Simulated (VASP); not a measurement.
K2ReBr5 (a cell with a defect):

```
Re Br K
1.0
    -0.01777    5.27184    5.25306
     5.25147    0.00542    5.22988
     5.27120    5.26839   -0.01432
Re Br K
1 5 2
Direct
  0.98517 0.00326 0.95460
  0.77309 0.22887 0.21886
  0.25904 0.77747 0.75957
  0.75216 0.20269 0.76949
  0.31245 0.21505 0.75267
  0.76915 0.77713 0.17329
  0.22260 0.24882 0.27536
  0.81865 0.73458 0.70344
```

The cell was built by a generator and needn't be a form met in nature.

Base run:

```yaml
Program: VASP 6.6.1
Functional: PBE
Potentials_or_basis: VASP PAW PBE potentials, release 64 (Re, Br, K_sv)
Cutoff: 520 eV
k_mesh: 3 × 3 × 3, shifted
Occupations: methfessel-paxton, width 0.1447 eV
Spin: no spin polarisation
```

Its results: band gap on the k mesh none (metal or under the smearing width); pressure 3.7 GPa; largest force 6.001 eV/Å.

Task: The run is repeated on the same cell with these changes: spin from no spin polarisation to collinear spin, typed start; further incar settings from ALGO = Fast; EDIFF = 1e-06; NBANDS = 40 to ALGO = Normal; EDIFF = 1e-06; NBANDS = 44. What comes out?

Result: Band gap on the k mesh none (metal or under the smearing width); pressure 4.1 GPa; net moment 2.00 μB per cell; site moments Re +1.48; Br +0.04, +0.07, +0.01; K +0.00 μB; largest force 6.313 eV/Å.

Time and hardware: of two timed runs behind this (PBE single point; inputs of 8 atoms), the shorter took 16 min of wall time and the longer 21 min, on one MPI rank of AMD EPYC 7R13 (Zen 3) or Intel Xeon Platinum 8559C (Emerald Rapids). Launch command: `mpirun -np 1 vasp_std > vasp.out`. The hosts were shared, so the times are rough.
